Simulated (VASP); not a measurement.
# MoSeS in VASP: single point with PBEsol+D3(BJ)

Aim: the single point of MoSeS with PBEsol+D3(BJ).

Everything below comes from runs of VASP 6.6.1. Logs are shortened: lines on timing, memory, paths and dates and some standing lists are left out, and cuts for length are marked.

## Step 1: The cell of the first run

The cell holds a sheet with vacuum, 3 atoms: a = 3.176 Å, b = 3.176 Å, c = 30.200 Å, α = 90.00°, β = 90.00°, γ = 120.00°.

## Step 2: Single point, PBEsol+D3(BJ)

Contents of INCAR:

```
SYSTEM = MoSeS
PREC = Accurate
ENCUT = 400
EDIFF = 1E-6
ISMEAR = 0
SIGMA = 0.03
LREAL = .FALSE.
LASPH = .TRUE.
NELM = 120
ALGO = Normal
ISIF = 2
LWAVE = .FALSE.
LCHARG = .FALSE.
LDIPOL = .TRUE.
IDIPOL = 3
DIPOL = 0.5 0.5 0.284
GGA = PS
IVDW = 12
NBANDS = 20
GGA_COMPAT = .FALSE.
NELMDL = -8
```

Contents of KPOINTS:

```
regular mesh
0
G
  12 12 1
  0 0 0
```

Contents of POSCAR:

```
MoSeS
1.0
    3.1756130842      0.0000000000      0.0000000000
   -1.5878065421      2.7501616035      0.0000000000
    0.0000000000      0.0000000000     30.1999999990
S Mo Se
1 1 1
Direct
    0.6666666667      0.3333333333      0.2313793491
    0.3333333333      0.6666666667      0.2820871755
    0.6666666667      0.3333333333      0.3385202304
```

Potentials or basis: VASP PAW PBE potentials, release 64 (S, Mo_sv, Se).

Run with:

```bash
$ cat potpaw_PBE.64/S/POTCAR potpaw_PBE.64/Mo_sv/POTCAR potpaw_PBE.64/Se/POTCAR > POTCAR
$ mpirun -np 1 vasp_std > vasp.out
```

OUTCAR:

```text
SYSTEM = MoSeS
   PREC = Accurate
   ENCUT = 400
   EDIFF = 1E-6
   ISMEAR = 0
   LREAL = .FALSE.
   LASPH = .TRUE.
   NELM = 120
   ISIF = 2
   GGA = PS
   IVDW = 12
   NELMDL = -8
 IVDW          = 12

 ion  position               nearest neighbor table
   1  0.667  0.333  0.231-   2 2.39   2 2.39   2 2.39
   2  0.333  0.667  0.282-   1 2.39   1 2.39   1 2.39   3 2.50   3 2.50   3 2.50
   3  0.667  0.333  0.339-   2 2.50   2 2.50   2 2.50

  LATTYP: Found a hexagonal cell.
 ALAT       =     3.1756130842
 C/A-ratio  =     9.5099746721

  Lattice vectors:

 A1 = (   3.1756130842,   0.0000000000,   0.0000000000)
 A2 = (  -1.5878065421,   2.7501616035,   0.0000000000)
 A3 = (   0.0000000000,   0.0000000000,  30.1999999990)

Analysis of symmetry for initial positions (statically):
=====================================================================
 Subroutine PRICEL returns:
 Original cell was already a primitive cell.

 Routine SETGRP: Setting up the symmetry group for a
 hexagonal supercell.

 Subroutine GETGRP returns: Found  6 space group operations
 (whereof  6 operations were pure point group operations)
 out of a pool of 24 trial point group operations.

The static configuration has the point symmetry C_3v.

Analysis of symmetry for dynamics (positions and initial velocities):
=====================================================================
 Subroutine PRICEL returns:
 Original cell was already a primitive cell.

 Routine SETGRP: Setting up the symmetry group for a
 hexagonal supercell.

 Subroutine GETGRP returns: Found  6 space group operations
 (whereof  6 operations were pure point group operations)
 out of a pool of 24 trial point group operations.

The dynamic configuration has the point symmetry C_3v.

 Subroutine INISYM returns: Found  6 space group operations
 (whereof  6 operations are pure point group operations),
 and found     1 'primitive' translations

----------------------------------------------------------------------------------------

                                     Primitive cell

  volume of cell :     263.7502

  direct lattice vectors                    reciprocal lattice vectors
     3.175613084  0.000000000  0.000000000     0.314899824  0.181807498  0.000000000
    -1.587806542  2.750161604  0.000000000     0.000000000  0.363614996  0.000000000
     0.000000000  0.000000000 30.199999999     0.000000000  0.000000000  0.033112583

  length of vectors
     3.175613084  3.175613084 30.199999999     0.363614996  0.363614996  0.033112583

  position of ions in fractional coordinates (direct lattice)
     0.666666667  0.333333333  0.231379349
     0.333333333  0.666666667  0.282087176
     0.666666667  0.333333333  0.338520230

  ion indices of the primitive-cell ions
   primitive index   ion index
                 1           1
                 2           2
                 3           3

----------------------------------------------------------------------------------------

 KPOINTS: regular mesh

Automatic generation of k-mesh.
 Grid dimensions read from file:
 generate k-points for:   12   12    1

 Generating k-lattice:

  Cartesian coordinates                     Fractional coordinates (reciprocal lattice)
     0.026241652  0.015150625  0.000000000     0.083333333  0.000000000  0.000000000
     0.000000000  0.030301250  0.000000000     0.000000000  0.083333333  0.000000000
     0.000000000  0.000000000  0.033112583     0.000000000  0.000000000  1.000000000

  Length of vectors
     0.030301250  0.030301250  0.033112583

  Shift w.r.t. Gamma in fractional coordinates (k-lattice)
     0.000000000  0.000000000  0.000000000

 Subroutine IBZKPT returns following result:
 ===========================================

 Found     19 irreducible k-points:

 Following reciprocal coordinates:
            Coordinates               Weight
  0.000000  0.000000  0.000000      1.000000
  0.083333  0.000000  0.000000      6.000000
  0.166667  0.000000  0.000000      6.000000
  0.250000  0.000000  0.000000      6.000000
  0.333333  0.000000  0.000000      6.000000
  0.416667  0.000000  0.000000      6.000000
[... 11 lines left out ...]
  0.333333  0.250000  0.000000     12.000000
  0.333333  0.333333  0.000000      2.000000
   k-points           NKPTS =     19   k-points in BZ     NKDIM =     19   number of bands    NBANDS=     20
   number of dos      NEDOS =    301   number of ions     NIONS =      3
   total plane-waves  NPLWV = 115200
   dimension x,y,z NGX =    24 NGY =   24 NGZ =  200
   dimension x,y,z NGXF=    48 NGYF=   48 NGZF=  400
   ions per type =               1   1   1
   NGX,Y,Z   is equivalent  to a cutoff of  12.56, 12.56, 11.01 a.u.
   NGXF,Y,Z  is equivalent  to a cutoff of  25.13, 25.13, 22.02 a.u.
 SYSTEM =  MoSeS
   PREC   = accura    normal or accurate (medium, high low for compatibility)
   ISTART =      0    job   : 0-new  1-cont  2-samecut
   ICHARG =      2    charge: 1-file 2-atom 10-const
   ISPIN  =      1    spin polarized calculation?
   LNONCOLLINEAR =      F non collinear calculations
   LSORBIT =      F    spin-orbit coupling
   LASPH  =      T    aspherical Exc in radial PAW
   ENCUT  =  400.0 eV  29.40 Ry    5.42 a.u.   5.18  5.18 49.25*2*pi/ulx,y,z
   NELM   =    120;   NELMIN=  2; NELMDL= -8     # of ELM steps
   EDIFF  = 0.1E-05   stopping-criterion for ELM
   LREAL  =      F    real-space projection
   EDIFFG = 0.1E-04   stopping-criterion for IOM
   NSW    =      0    number of steps for IOM
   IBRION =     -1    ionic relax: 0-MD 1-quasi-New 2-CG
   NFREE  =      0    steps in history (QN), initial steepest desc. (CG)
   ISIF   =      2    stress and relaxation
   ISYM   =      2    0-nonsym 1-usesym 2-fastsym
   POTIM  = 0.5000    time-step for ionic-motion
   TEBEG  =    0.0;   TEEND  =   0.0 temperature during run
   PSTRESS=    0.0 pullay stress
   NELECT =      26.0000    total number of electrons
   NUPDOWN=      -1.0000    fix difference up-down
   EMIN   =  10.00;   EMAX   =-10.00  energy-range for DOS
   EFERMI =   0.00;   METHOD = LEGACY
   ISMEAR =     0;   SIGMA  =   0.03  broadening in eV -4-tet -1-fermi 0-gaus
   EFERMI_NEDOS =   21; number of points for ismear=-14 and -15
   IALGO  =     38    algorithm
   IMIX   =      4    mixing-type and parameters
     AMIX     =   0.40;   BMIX     =  1.00
     AMIX_MAG =   1.60;   BMIX_MAG =  1.00
  volume/ion in A,a.u.               =      87.92       593.29
  Fermi-wavevector in a.u.,A,eV,Ry     =   0.756255  1.429115  7.781470  0.571922
  Thomas-Fermi vector in A             =   1.854335
   LORBIT       =      0    0 simple, 1 ext, 2 COOP (PROOUT), +10 PAW based schemes
   GGA     = PS    functional components
   LHFCALC =     F    Hartree Fock is set to
   AEXX    =    0.0000 exact exchange contribution
   IVDW    =    12    specifies the selected vdW correction
   LEPSILON=     F    determine dielectric tensor
   LRPA    =     F    only Hartree local field effects (RPA)
 non-spin polarized calculation
 Gauss-broadening in eV      SIGMA  =   0.03
  energy-cutoff  :      400.00
  volume of cell :      263.75
 maximum number of plane-waves:      4823
 NGX is ok and might be reduce to    24
   NGX = 11   NGY = 11   NGZ = 99

 number of electron      26.0000000 magnetization

 dipolmoment           0.000000      0.000000     -0.034233 electrons x Angstroem

 Free energy of the ion-electron system (eV)
  ---------------------------------------------------
  ext. energy  EPLUGINS =         0.00000000
  ---------------------------------------------------
  free energy    TOTEN  =       -22.47256960 eV

  energy without entropy =      -22.47256960  energy(sigma->0) =      -22.47256960

 E-fermi :  -2.8793     XC(G=0):  -2.6623

 val. band max:       -3.0591118114   @ k =   0.3333   0.3333   0.0000
 cond. band min:      -1.3383394252   @ k =   0.1667   0.1667   0.0000
 fundamental gap:      1.7207723861
 Fermi energy:        -2.8792965764

 k-point     1 :       0.0000    0.0000    0.0000
  band No.  band energies     occupation
      1     -63.6951      2.00000
      2     -37.9341      2.00000
      3     -37.6583      2.00000
      4     -37.6583      2.00000
      5     -17.5273      2.00000
      6     -16.1492      2.00000
[... 12 lines left out ...]
     19       2.4258      0.00000
     20       2.5819      0.00000

 k-point     2 :       0.0833    0.0000    0.0000
  band No.  band energies     occupation
      1     -63.6924      2.00000
      2     -37.9287      2.00000
      3     -37.6849      2.00000
      4     -37.6643      2.00000
      5     -17.4192      2.00000
      6     -16.0950      2.00000
[... 12 lines left out ...]
     19       2.5753      0.00000
     20       2.7383      0.00000

 k-point     3 :       0.1667    0.0000    0.0000
  band No.  band energies     occupation
      1     -63.6852      2.00000
      2     -37.9138      2.00000
      3     -37.7571      2.00000
      4     -37.6807      2.00000
      5     -17.1095      2.00000
      6     -15.9406      2.00000
[... 12 lines left out ...]
     19       2.9916      0.00000
     20       3.1443      0.00000

 k-point     4 :       0.2500    0.0000    0.0000
  band No.  band energies     occupation
      1     -63.6754      2.00000
      2     -37.8936      2.00000
      3     -37.8547      2.00000
      4     -37.7032      2.00000
      5     -16.6439      2.00000
      6     -15.7119      2.00000
[... 314 lines left out ...]
 k-point    18 :       0.3333    0.2500    0.0000
  band No.  band energies     occupation
      1     -63.6519      2.00000
      2     -37.9788      2.00000
      3     -37.8601      2.00000
      4     -37.8454      2.00000
      5     -15.2659      2.00000
      6     -14.9998      2.00000
[... 12 lines left out ...]
     19       4.9329      0.00000
     20       6.0280      0.00000

 k-point    19 :       0.3333    0.3333    0.0000
  band No.  band energies     occupation
      1     -63.6506      2.00000
      2     -37.9495      2.00000
      3     -37.9053      2.00000
      4     -37.8427      2.00000
      5     -15.1806      2.00000
      6     -14.9414      2.00000
[... 12 lines left out ...]
     19       4.1197      0.00000
     20       6.4028      0.00000

------------------------ aborting loop because EDIFF is reached ----------------------------------------

 vacuum level on the upper side and lower side of the slab       (xc-potential included)        -0.356         0.339

 Edisp (eV)   -0.81089

 E8    (eV) :    -0.5432

  FORCE on cell =-STRESS in cart. coord.  units (eV):
  Direction    XX          YY          ZZ          XY          YZ          ZX
  --------------------------------------------------------------------------------------
  -------------------------------------------------------------------------------------
  Total      -0.04093    -0.04093    -0.02872    -0.00000     0.00000     0.00000
  in kB      -0.24860    -0.24860    -0.17446    -0.00000     0.00000     0.00000
  external pressure =       -0.22 kB  Pullay stress =        0.00 kB

 VOLUME and BASIS-vectors are now :
 -----------------------------------------------------------------------------
  energy-cutoff  :      400.00
  volume of cell :      263.75
      direct lattice vectors                 reciprocal lattice vectors
     3.175613084  0.000000000  0.000000000     0.314899824  0.181807498  0.000000000
    -1.587806542  2.750161604  0.000000000     0.000000000  0.363614996  0.000000000
     0.000000000  0.000000000 30.199999999     0.000000000  0.000000000  0.033112583

 POSITION                                       TOTAL-FORCE (eV/Angst)
 -----------------------------------------------------------------------------------
      1.58781      0.91672      6.98766         0.000000      0.000000     -0.002667
     -0.00000      1.83344      8.51903        -0.000000     -0.000000     -0.046517
      1.58781      0.91672     10.22331         0.000000     -0.000000      0.049184
 -----------------------------------------------------------------------------------
    total drift:                                0.000000     -0.000000      0.000275

  FREE ENERGIE OF THE ION-ELECTRON SYSTEM (eV)
  ---------------------------------------------------
  free  energy   TOTEN  =       -23.2834587114 eV

  energy  without entropy=      -23.2834587114  energy(sigma->0) =      -23.28345871

 vacuum level on the upper side and lower side of the slab         2.215         2.924
```

Run time: 3.6 min. Hardware: 1 thread of Intel Xeon (Emerald Rapids), shared host; peak memory 0.35 GiB.

What came out:

```yaml
Free_energy: -23.2835 eV
Largest_force: 0.049 eV/Å
Band_gap_on_the_k_mesh: 1.72 eV (least direct gap 1.80 eV)
Dispersion_energy_per_atom: -0.270 eV
```

Forces in eV/Å, atoms in the order of the input:
```
S    0.000  0.000 -0.003
Mo   0.000  0.000 -0.047
Se   0.000  0.000  0.049
```

Caveat: the PAW data sets were made with another functional, which shifts forces and pressure a little.
